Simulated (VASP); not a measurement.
# ScGa6Fe5 (a cell with a defect) in VASP: single point with PBE

Aim: the single point of ScGa6Fe5 (a cell with a defect) with PBE.

All numbers are computed with VASP 6.6.1; they aren't measurements. Logs are shortened: lines on timing, memory, paths and dates and some standing lists are left out, and cuts for length are marked.

### 1 Starting point

The cell holds a defect, 12 atoms: a = 5.034 Å, b = 6.593 Å, c = 6.534 Å, α = 99.53°, β = 112.22°, γ = 67.43°.

The cell was built by a generator and needn't be a form met in nature.

### 2 Single point, PBE

Input file INCAR:

```
  PREC = Accurate
  ENCUT = 520
  EDIFF = 1E-6
  ISMEAR = -1
  SIGMA = 0.1
  LREAL = F
  LASPH = T
  NELM = 100
  ALGO = Fast
  ISIF = 2
  LWAVE = F
  LCHARG = F
  GGA = PE
  NBANDS = 76
```

Input file KPOINTS:

```
Automatic mesh
0
Gamma
  4 3 3
  0 0.5 0
```

Input file POSCAR:

```
ScGa6Fe5
1.0
    0.0176340000      0.0094880000      5.0340490000
    4.2626190000     -4.3514230000      2.5237080000
    4.2166350000      4.3236730000     -2.4940270000
Fe Ga Sc
5 6 1
Direct
    0.4965630000      0.7530330000      0.7665470000
    0.4993730000      0.2425150000      0.2387050000
    0.4992960000      0.0075900000      0.5056230000
    0.0095520000      0.9917290000      0.5003270000
    0.5095530000      0.4875910000      0.0062930000
    0.3160670000      0.1737630000      0.8373130000
    0.6621370000      0.8336330000      0.1700810000
    0.0025930000      0.3430590000      0.3428320000
    0.9947930000      0.6614830000      0.6703350000
    0.3524840000      0.6527130000      0.3445220000
    0.6562330000      0.3446160000      0.6479670000
    0.9922330000      0.0046660000      0.0006730000
```

Potentials or basis: VASP PAW PBE potentials, release 64 (Fe, Ga_d, Sc_sv).

Run with:

```console
cat potpaw_PBE.64/Fe/POTCAR potpaw_PBE.64/Ga_d/POTCAR potpaw_PBE.64/Sc_sv/POTCAR > POTCAR
mpirun -np 1 vasp_std > vasp.out
```

OUTCAR:

```text
PREC = Accurate
   ENCUT = 520
   EDIFF = 1E-6
   ISMEAR = -1
   LREAL = F
   LASPH = T
   NELM = 100
   ISIF = 2
   GGA = PE

 ion  position               nearest neighbor table
   1  0.497  0.753  0.767-   7 2.48   4 2.50   5 2.50  11 2.57   6 2.59   3 2.59  10 2.61   9 2.64
                             9 2.64  12 3.23
   2  0.499  0.243  0.239-   5 2.42   6 2.46   7 2.51   3 2.52  11 2.54  10 2.56   4 2.57   8 2.65
                             8 2.68  12 3.19  12 3.26
   3  0.499  0.008  0.506-   4 2.49   2 2.52   4 2.54  11 2.56   7 2.57   6 2.59   1 2.59   8 2.61
                             9 2.65  10 2.66  12 3.25
   4  0.010  0.992  0.500-   3 2.49   1 2.50   3 2.54   7 2.57   2 2.57  10 2.57   6 2.58  11 2.62
                             9 2.64   8 2.67  12 3.25
   5  0.510  0.488  0.006-   2 2.42   1 2.50   6 2.54  10 2.56   8 2.58   7 2.62  11 2.64   9 2.66
                            12 3.18
   6  0.316  0.174  0.837-   2 2.46   5 2.54   4 2.58   1 2.59   3 2.59  12 2.85  11 2.88  12 2.95

   7  0.662  0.834  0.170-   1 2.48   2 2.51   3 2.57   4 2.57   5 2.62  10 2.89  12 2.92  12 2.92

   8  0.003  0.343  0.343-   5 2.58   3 2.61   2 2.65   4 2.67   2 2.68   9 2.74  12 2.89
   9  0.995  0.661  0.670-   1 2.64   4 2.64   1 2.64   3 2.65   5 2.66   8 2.74  12 2.86
  10  0.352  0.653  0.345-   5 2.56   2 2.56   4 2.57   1 2.61   3 2.66  11 2.66   7 2.89  12 3.02

  11  0.656  0.345  0.648-   2 2.54   3 2.56   1 2.57   4 2.62   5 2.64  10 2.66   6 2.88  12 3.01

  12  0.992  0.005  0.001-   6 2.85   9 2.86   8 2.89   7 2.92   7 2.92   6 2.95  11 3.01  10 3.02
                             5 3.18   2 3.19   1 3.23   3 3.25   4 3.25   2 3.26

  LATTYP: Found a triclinic cell.
 ALAT       =     9.7110159598
 B/A-ratio  =     1.3717346703
 C/A-ratio  =     0.8731683061
 COS(alpha) =     0.0010309706
 COS(beta)  =     0.4391048653
 COS(gamma) =     0.8828549737

  Lattice vectors:

 A1 = (  -4.2519030000,  -4.3426490000,  -7.5740710000)
 A2 = (  -0.0069180000,  -8.7035600000, -10.0844120000)
 A3 = (  -8.4792540000,   0.0277500000,  -0.0296810000)

Analysis of symmetry for initial positions (statically):
=====================================================================
 Subroutine PRICEL returns:
 Original cell was already a primitive cell.

 Routine SETGRP: Setting up the symmetry group for a
 triclinic supercell.

 Subroutine GETGRP returns: Found  1 space group operations
 (whereof  1 operations were pure point group operations)
 out of a pool of  2 trial point group operations.

The static configuration has the point symmetry C_1 .

Analysis of symmetry for dynamics (positions and initial velocities):
=====================================================================
 Subroutine PRICEL returns:
 Original cell was already a primitive cell.

 Routine SETGRP: Setting up the symmetry group for a
 triclinic supercell.

 Subroutine GETGRP returns: Found  1 space group operations
 (whereof  1 operations were pure point group operations)
 out of a pool of  2 trial point group operations.

The dynamic configuration has the point symmetry C_1 .

 Subroutine INISYM returns: Found  1 space group operations
 (whereof  1 operations are pure point group operations),
 and found     1 'primitive' translations

----------------------------------------------------------------------------------------

                                     Primitive cell

  volume of cell :     185.3457

  direct lattice vectors                    reciprocal lattice vectors
     0.017634000  0.009488000  5.034049000    -0.000318981  0.114772767  0.198432050
     4.262619000 -4.351423000  2.523708000     0.117560005 -0.114762432 -0.000195506
     4.216635000  4.323673000 -2.494027000     0.118315224  0.115533980 -0.000632206

  length of vectors
     5.034088827  6.593474420  6.534089807     0.229233872  0.164288797  0.165369260

  position of ions in fractional coordinates (direct lattice)
     0.496563000  0.753033000  0.766547000
     0.499373000  0.242515000  0.238705000
     0.499296000  0.007590000  0.505623000
     0.009552000  0.991729000  0.500327000
     0.509553000  0.487591000  0.006293000
     0.316067000  0.173763000  0.837313000
     0.662137000  0.833633000  0.170081000
     0.002593000  0.343059000  0.342832000
     0.994793000  0.661483000  0.670335000
     0.352484000  0.652713000  0.344522000
     0.656233000  0.344616000  0.647967000
     0.992233000  0.004666000  0.000673000

  ion indices of the primitive-cell ions
   primitive index   ion index
                 1           1
                 2           2
                 3           3
                 4           4
                 5           5
                 6           6
                 7           7
                 8           8
                 9           9
                10          10
                11          11
                12          12

----------------------------------------------------------------------------------------

 KPOINTS: Automatic mesh

Automatic generation of k-mesh.
 Grid dimensions read from file:
 generate k-points for:    4    3    3

 Generating k-lattice:

  Cartesian coordinates                     Fractional coordinates (reciprocal lattice)
    -0.000079745  0.028693192  0.049608012     0.250000000  0.000000000  0.000000000
     0.039186668 -0.038254144 -0.000065169     0.000000000  0.333333333  0.000000000
     0.039438408  0.038511327 -0.000210735     0.000000000 -0.000000000  0.333333333

  Length of vectors
     0.057308468  0.054762932  0.055123087

  Shift w.r.t. Gamma in fractional coordinates (k-lattice)
     0.000000000  0.500000000  0.000000000

 Subroutine IBZKPT returns following result:
 ===========================================

 Found     19 irreducible k-points:

 Following reciprocal coordinates:
            Coordinates               Weight
  0.000000  0.166667 -0.000000      2.000000
  0.250000  0.166667 -0.000000      2.000000
  0.500000  0.166667 -0.000000      2.000000
 -0.250000  0.166667  0.000000      2.000000
  0.000000  0.500000  0.000000      1.000000
  0.250000  0.500000 -0.000000      2.000000
[... 11 lines left out ...]
  0.500000 -0.166667  0.333333      2.000000
 -0.250000 -0.166667  0.333333      2.000000
   k-points           NKPTS =     19   k-points in BZ     NKDIM =     19   number of bands    NBANDS=     76
   number of dos      NEDOS =    301   number of ions     NIONS =     12
   total plane-waves  NPLWV = 100000
   dimension x,y,z NGX =    40 NGY =   50 NGZ =   50
   dimension x,y,z NGXF=    80 NGYF=  100 NGZF=  100
   ions per type =               5   6   1
   NGX,Y,Z   is equivalent  to a cutoff of  13.21, 12.61, 12.72 a.u.
   NGXF,Y,Z  is equivalent  to a cutoff of  26.42, 25.21, 25.44 a.u.
 SYSTEM =  unknown system
   PREC   = accura    normal or accurate (medium, high low for compatibility)
   ISTART =      0    job   : 0-new  1-cont  2-samecut
   ICHARG =      2    charge: 1-file 2-atom 10-const
   ISPIN  =      1    spin polarized calculation?
   LNONCOLLINEAR =      F non collinear calculations
   LSORBIT =      F    spin-orbit coupling
   LASPH  =      T    aspherical Exc in radial PAW
   ENCUT  =  520.0 eV  38.22 Ry    6.18 a.u.   9.36 12.26 12.15*2*pi/ulx,y,z
   NELM   =    100;   NELMIN=  2; NELMDL= -5     # of ELM steps
   EDIFF  = 0.1E-05   stopping-criterion for ELM
   LREAL  =      F    real-space projection
   EDIFFG = 0.1E-04   stopping-criterion for IOM
   NSW    =      0    number of steps for IOM
   IBRION =     -1    ionic relax: 0-MD 1-quasi-New 2-CG
   NFREE  =      0    steps in history (QN), initial steepest desc. (CG)
   ISIF   =      2    stress and relaxation
   ISYM   =      2    0-nonsym 1-usesym 2-fastsym
   POTIM  = 0.5000    time-step for ionic-motion
   TEBEG  =    0.0;   TEEND  =   0.0 temperature during run
   PSTRESS=    0.0 pullay stress
   NELECT =     129.0000    total number of electrons
   NUPDOWN=      -1.0000    fix difference up-down
   EMIN   =  10.00;   EMAX   =-10.00  energy-range for DOS
   EFERMI =   0.00;   METHOD = LEGACY
   ISMEAR =    -1;   SIGMA  =   0.10  broadening in eV -4-tet -1-fermi 0-gaus
   EFERMI_NEDOS =   21; number of points for ismear=-14 and -15
   IALGO  =     68    algorithm
   IMIX   =      4    mixing-type and parameters
     AMIX     =   0.40;   BMIX     =  1.00
     AMIX_MAG =   1.60;   BMIX_MAG =  1.00
  volume/ion in A,a.u.               =      15.45       104.23
  Fermi-wavevector in a.u.,A,eV,Ry     =   1.450810  2.741633 28.638218  2.104850
  Thomas-Fermi vector in A             =   2.568379
   LORBIT       =      0    0 simple, 1 ext, 2 COOP (PROOUT), +10 PAW based schemes
   GGA     = PE    functional components
   LHFCALC =     F    Hartree Fock is set to
   AEXX    =    0.0000 exact exchange contribution
   IVDW    =     0    specifies the selected vdW correction
   LEPSILON=     F    determine dielectric tensor
   LRPA    =     F    only Hartree local field effects (RPA)
 non-spin polarized calculation
 RMM-DIIS sequential band-by-band and
  energy-cutoff  :      520.00
  volume of cell :      185.35
 maximum number of plane-waves:      5022
 NGX is ok and might be reduce to    40
   NGX = 19   NGY = 25   NGZ = 25

 number of electron     129.0000010 magnetization

 Free energy of the ion-electron system (eV)
  ---------------------------------------------------
  ext. energy  EPLUGINS =         0.00000000
  ---------------------------------------------------
  free energy    TOTEN  =       -65.70116324 eV

  energy without entropy =      -65.08502884  energy(sigma->0) =      -65.39309604

 E-fermi :   5.4369     XC(G=0): -11.7335

 val. band max:        5.4367345467   @ k =   0.5000  -0.1667   0.3333
 cond. band min:       5.4377831355   @ k =   0.2500   0.1667   0.3333
 fundamental gap:      0.0010485888
 Fermi energy:         5.4369247587

 k-point     1 :       0.0000    0.1667   -0.0000
  band No.  band energies     occupation
      1     -44.2641      2.00000
      2     -22.9228      2.00000
      3     -22.8873      2.00000
      4     -22.8780      2.00000
      5      -9.2088      2.00000
      6      -9.1798      2.00000
[... 68 lines left out ...]
     75       7.0282      0.00000
     76       8.3645      0.00000

 k-point     2 :       0.2500    0.1667   -0.0000
  band No.  band energies     occupation
      1     -44.2641      2.00000
      2     -22.9227      2.00000
      3     -22.8887      2.00000
      4     -22.8779      2.00000
      5      -9.2102      2.00000
      6      -9.1784      2.00000
[... 68 lines left out ...]
     75       7.7756      0.00000
     76       7.9612      0.00000

 k-point     3 :       0.5000    0.1667   -0.0000
  band No.  band energies     occupation
      1     -44.2641      2.00000
      2     -22.9226      2.00000
      3     -22.8902      2.00000
      4     -22.8779      2.00000
      5      -9.2061      2.00000
      6      -9.1768      2.00000
[... 1253 lines left out ...]
     75       8.1544      0.00000
     76       8.3334      0.00000

 k-point    19 :      -0.2500   -0.1667    0.3333
  band No.  band energies     occupation
      1     -44.2641      2.00000
      2     -22.9227      2.00000
      3     -22.8887      2.00000
      4     -22.8780      2.00000
      5      -9.2078      2.00000
      6      -9.1781      2.00000
[... 68 lines left out ...]
     75       7.7350      0.00000
     76       8.5311      0.00000

------------------------ aborting loop because EDIFF is reached ----------------------------------------

  FORCE on cell =-STRESS in cart. coord.  units (eV):
  Direction    XX          YY          ZZ          XY          YZ          ZX
  --------------------------------------------------------------------------------------
  -------------------------------------------------------------------------------------
  Total      -12.1384227     -9.9624118     -9.1518296     -0.6474443      0.0090496      0.4245138
  in kB     -104.9277239    -86.1177123    -79.1108261     -5.5966792      0.0782273      3.6696092
  external PRESSURE =     -90.0520874 kB  Pullay stress =       0.0000000 kB

 VOLUME and BASIS-vectors are now :
 -----------------------------------------------------------------------------
  energy-cutoff  :      520.00
  volume of cell :      185.35
      direct lattice vectors                 reciprocal lattice vectors
     0.017634000  0.009488000  5.034049000    -0.000318981  0.114772767  0.198432050
     4.262619000 -4.351423000  2.523708000     0.117560005 -0.114762432 -0.000195506
     4.216635000  4.323673000 -2.494027000     0.118315224  0.115533980 -0.000632206

 POSITION                                       TOTAL-FORCE (eV/Angst)
 -----------------------------------------------------------------------------------
      6.45090      0.04224      2.48837        -0.224031     -0.139467     -0.118660
      2.04909     -0.01846      2.53057         0.291913      0.039774      0.220087
      2.17319      2.15786      1.27160        -0.327652      0.171990     -0.201073
      6.33723     -2.15209      1.30309         0.209369     -0.012380      0.021520
      2.11394     -2.08967      3.77996         0.108392     -0.324630      0.078975
      4.27690      2.86715     -0.05866        -0.202386     -0.419029      0.370171
      4.28231     -2.88583      5.01289        -0.168450      0.484206      0.007623
      2.90797     -0.01048      0.02380        -0.517086      0.116714      0.020551
      5.66375      0.02936      5.00539         0.350651     -0.073510      0.001984
      4.24121     -1.34729      2.56243         0.037367     -0.348113     -0.013613
      4.21278      1.30825      2.55717         0.324268      0.478178     -0.199868
      0.04022     -0.00798      5.00505         0.117644      0.026267     -0.187697
 -----------------------------------------------------------------------------------
    total drift:                                0.000661     -0.000652     -0.000025

  FREE ENERGIE OF THE ION-ELECTRON SYSTEM (eV)
  ---------------------------------------------------
  free  energy   TOTEN  =       -65.7011632404 eV

  energy  without entropy=      -65.0850288361  energy(sigma->0) =      -65.39309604
```

Run time: 8.9 min. Hardware: 1 thread of Intel Xeon Platinum 8488C (Sapphire Rapids), shared host; peak memory 0.45 GiB.

What came out:

* Free energy: -65.7012 eV
* Pressure: -9.0 GPa
* Largest force: 0.611 eV/Å
* Band gap on the k mesh: none (metal or under the smearing width)

Forces on the atoms (eV/Å):
```
Fe  -0.224 -0.139 -0.119
Fe   0.292  0.040  0.220
Fe  -0.328  0.172 -0.201
Fe   0.209 -0.012  0.022
Fe   0.108 -0.325  0.079
Ga  -0.202 -0.419  0.370
Ga  -0.168  0.484  0.008
Ga  -0.517  0.117  0.021
Ga   0.351 -0.074  0.002
Ga   0.037 -0.348 -0.014
Ga   0.324  0.478 -0.200
Sc   0.118  0.026 -0.188
```

Caveat: the k mesh is coarse (spacing up to 0.36 Å⁻¹), so the values aren't converged. Spin polarisation is off, so any magnetic state and its effect on volume and gap are missing.
